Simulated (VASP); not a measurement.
# RbCdCl₃ (strained cubic perovskite), PBE single-point calculation: the unnamed code's output and VASP's

```xyz
5
Lattice="5.2124 0.1042 0.0000 0.1042 5.2124 0.0000 0.0000 0.0000 5.2124" Properties=species:S:1:pos:R:3 pbc="T T T"
Rb    0.0000    0.0000    0.0000
Cd    2.6583    2.6583    2.6062
Cl    2.6583    2.6583    0.0000
Cl    2.6062    0.0521    2.6062
Cl    0.0521    2.6062    2.6062
```

The unnamed code printed

```
SCF 1 converged in 6 iterations: F = -14767.542326 eV  dr2 = 3.00e-8
  greatest PAW one-centre occupation: 1.000 electrons in one spin orbital (limit 2), on the Cd atom at site 1 (counted from 0), in its partial waves of l = 0
NSCF: frozen V_eff on 4 k-points
SCF converged after 6 iterations
Free energy (F): -14767.542326 eV
Harris-Foulkes:  -14767.542326 eV  (|F-HF|=1.62e-8)
Internal energy: -14767.542326 eV  (E = F + TS)
E sigma→0 (E₀):  -14767.542326 eV
Fermi energy:    4.146943 eV
--- Per-component energies (eV) ---
  E_band       = -682.865206
  E_kinetic    = 1181.692934
  E_local      = -5977.731810  (includes V_loc(G=0)·N_el)
  E_nonlocal   = 293.960724
  E_hartree    = 2557.440711
  E_xc         = -629.011125
  E_vxc        = -724.976982  (∫ρ·V_xc dr)
  E_paw        = -8681.086219  (= ΣΔE_a)
  E_vpaw       = -570.695808  (= ΣTr[D̂ρ^β])
  E_aug_tail   = 0.000282  (compensation charges beyond the density's cutoff)
  E_ewald      = -3512.807823
  E_smearing   = -0.000000  (= −TS)
  E_closure    = 0.000000  (closes the sum)
  Σ components = -14767.542326   (vs F -14767.542326, Δ=0.00e0)
--- Forces (eV/Å), atoms counted from 1 ---
  atom   1  Rb    -0.00000000     0.00000000     0.00000000
  atom   2  Cd     0.00000000     0.00000000     0.00000000
  atom   3  Cl     0.00000000     0.00000000     0.00000000
  atom   4  Cl     0.00000000     0.00000000     0.00000000
  atom   5  Cl     0.00000000     0.00000000     0.00000000
  max |Σ_I F_I| component: 1.10e-29 eV/Å
--- Stress (GPa, compression-positive) ---
        1.297972      -0.454488       0.000000
       -0.454488       1.297972       0.000000
        0.000000       0.000000       1.278195
  P = ⅓ Tr σ = 1.2914 GPa (12.914 kbar)
--- Band table (eV; the first three rows and the last of 52) ---
  k-point 0: bands = ["-97.3303", "-58.4215", "-58.4167", "-58.4117", "-21.3991", "-10.4045", "-9.8642", "-9.8554", "-5.4883", "-5.4836", "-5.4790", "-3.2963", "-3.2921", "-3.2883", "-3.0205", "-3.0203", "0.2951", "0.3468", "0.4059", "2.2679", "2.3438", "2.3701", "2.4923", "2.5343", "2.6266", "5.0323", "8.5354", "9.9505", "9.9637", "11.0355"]
  k-point 1: bands = ["-97.3303", "-58.4215", "-58.4167", "-58.4117", "-21.3989", "-10.3690", "-9.8759", "-9.8541", "-5.4859", "-5.4773", "-5.4764", "-3.3051", "-3.2977", "-3.2925", "-3.2176", "-3.0204", "0.3335", "0.4435", "0.4871", "2.2541", "2.2857", "2.2981", "2.3377", "2.4506", "2.6054", "5.5876", "8.8473", "10.1482", "10.2253", "11.2126"]
  k-point 2: bands = ["-97.3303", "-58.4215", "-58.4167", "-58.4117", "-21.3983", "-10.2906", "-9.9048", "-9.8515", "-5.4813", "-5.4714", "-5.4647", "-3.5719", "-3.3226", "-3.3162", "-3.2909", "-3.0202", "0.4131", "0.5218", "0.7636", "1.8577", "2.2103", "2.2369", "2.2705", "2.3544", "2.5630", "6.8171", "9.6229", "10.6092", "10.8394", "11.5016"]
  k-point 51: bands = ["-97.3303", "-58.4216", "-58.4167", "-58.4117", "-21.3961", "-9.9352", "-9.9123", "-9.8740", "-5.5288", "-5.5259", "-5.5228", "-3.8730", "-3.8706", "-3.3680", "-3.3677", "-3.3661", "-1.7450", "1.5527", "1.5753", "1.6066", "2.9314", "2.9369", "2.9533", "3.1953", "3.2205", "9.2210", "9.3550", "9.4903", "9.9601", "11.2342"]
```

The two codes use different PAW datasets and cutoffs. VASP's cell holds 42 valence electrons and the unnamed code's 50. The unnamed code's stress includes a Pulay correction; VASP's doesn't.

What does VASP give for the same cell and level of theory?

gap between bands v and c 1.80 eV; least direct gap 2.39 eV; pressure 1.4 GPa.

From OUTCAR

```
k-points           NKPTS =     52   k-points in BZ     NKDIM =     52   number of bands    NBANDS=     29

   NELECT =      42.0000    total number of electrons

   dimension x,y,z NGX =    40 NGY =   40 NGZ =   40
   dimension x,y,z NGXF=    80 NGYF=   80 NGZF=   80

  energy-cutoff  :      520.00
  volume of cell :      141.56
      direct lattice vectors                 reciprocal lattice vectors
     5.212366448  0.104247329  0.000000000     0.191928210 -0.003838564  0.000000000
     0.104247329  5.212366448  0.000000000    -0.003838564  0.191928210  0.000000000
     0.000000000  0.000000000  5.212366448     0.000000000  0.000000000  0.191851438

 k-points in reciprocal lattice and weights: KPOINTS created by Atomic Simulation Env
   0.00000000  0.00000000  0.00000000       0.005
   0.16666667 -0.00000000  0.00000000       0.019
   0.33333333  0.00000000  0.00000000       0.019
   0.50000000 -0.00000000  0.00000000       0.009
   0.16666667  0.16666667  0.00000000       0.009
   0.33333333  0.16666667  0.00000000       0.019
   0.50000000  0.16666667  0.00000000       0.019
  -0.33333333  0.16666667  0.00000000       0.019
   ...

 E-fermi :   0.0039

 k-point     1 :       0.0000    0.0000    0.0000
  band No.  band energies     occupation
      1     -25.0600      2.00000
      2     -14.0702      2.00000
      3     -13.5293      2.00000
      4     -13.5205      2.00000
      5      -9.1530      2.00000
      6      -9.1484      2.00000
      7      -9.1438      2.00000
      8      -6.9599      2.00000
      9      -6.9554      2.00000
     10      -6.9512      2.00000
     11      -6.6829      2.00000
     12      -6.6827      2.00000
     13      -3.3680      2.00000
     14      -3.3159      2.00000
     15      -3.2565      2.00000
     16      -1.3952      2.00000
     17      -1.3199      2.00000
     18      -1.2928      2.00000
     19      -1.1658      2.00000
     20      -1.1230      2.00000
     21      -1.0312      2.00000
     22       1.3621      0.00000
     23       4.8756      0.00000
     24       6.2957      0.00000
     25       6.3089      0.00000
     26       7.3966      0.00000
     27       7.4666      0.00000
     28       7.4983      0.00000
     29      10.6547      0.00000

 k-point     2 :       0.1667   -0.0000    0.0000
  band No.  band energies     occupation
      1     -25.0597      2.00000
      2     -14.0349      2.00000
      3     -13.5356      2.00000
      4     -13.5246      2.00000
      5      -9.1473      2.00000
      6      -9.1459      2.00000
      7      -9.1402      2.00000
      8      -6.9662      2.00000
      9      -6.9646      2.00000
     10      -6.9539      2.00000
     11      -6.8802      2.00000
     12      -6.6827      2.00000
     13      -3.2901      2.00000
     14      -3.2778      2.00000
     15      -3.1572      2.00000
     16      -1.4469      2.00000
     17      -1.3761      2.00000
     18      -1.3434      2.00000
     19      -1.2924      2.00000
     20      -1.1555      2.00000
     21      -1.1261      2.00000
     22       1.9212      0.00000
     23       5.1873      0.00000
     24       6.5018      0.00000
     25       6.5602      0.00000
     26       7.5377      0.00000
     27       7.6896      0.00000
     28       7.6927      0.00000
     29      10.3882      0.00000

 k-point     3 :       0.3333    0.0000    0.0000
  band No.  band energies     occupation
      1     -25.0592      2.00000
      2     -13.9573      2.00000
      3     -13.5628      2.00000
      4     -13.5233      2.00000
      5      -9.1410      2.00000
      6      -9.1403      2.00000
      7      -9.1286      2.00000
      8      -7.2327      2.00000
      9      -6.9831      2.00000
     10      -6.9823      2.00000
     11      -6.9546      2.00000
     12      -6.6824      2.00000
     13      -3.1985      2.00000
     14      -3.1958      2.00000
     15      -2.8967      2.00000
     16      -1.8099      2.00000
     17      -1.4754      2.00000
     18      -1.3920      2.00000
     19      -1.3779      2.00000
     20      -1.2214      2.00000
     21      -1.2177      2.00000
     22       3.1531      0.00000
     23       5.9608      0.00000
     24       6.9600      0.00000
     25       7.1691      0.00000
     26       7.8482      0.00000
     27       8.2693      0.00000
     28       8.2897      0.00000
     29       9.0625      0.00000

 ...

  Total        1.2711306      1.2711306      1.2537578     -0.3966858      0.0000000      0.0000000
  in kB       14.3869813     14.3869813     14.1903520     -4.4897916      0.0000000      0.0000000
  external PRESSURE =      14.3214382 kB  Pullay stress =       0.0000000 kB

 POSITION                                       TOTAL-FORCE (eV/Angst)
 -----------------------------------------------------------------------------------
      0.00000      0.00000      0.00000         0.000000      0.000000      0.000000
      2.65831      2.65831      2.60618        -0.000000      0.000000      0.000000
      2.65831      2.65831      0.00000         0.000000      0.000000      0.000000
      2.60618      0.05212      2.60618         0.000000      0.000000      0.000000
      0.05212      2.60618      2.60618         0.000000      0.000000      0.000000
 -----------------------------------------------------------------------------------
    total drift:                                0.000000      0.000000     -0.000000

  FREE ENERGIE OF THE ION-ELECTRON SYSTEM (eV)
  ---------------------------------------------------
  free  energy   TOTEN  =       -14.3733421389 eV

  energy  without entropy=      -14.3733421388  energy(sigma->0) =      -14.37334214
```

Run time: the PBE single point behind this (5 atoms in its input) took 2.8 min of wall time on one MPI rank of Intel Xeon Platinum 8488C. Launch command: `mpirun -np 1 vasp_std`. The host was shared, so the time is rough.
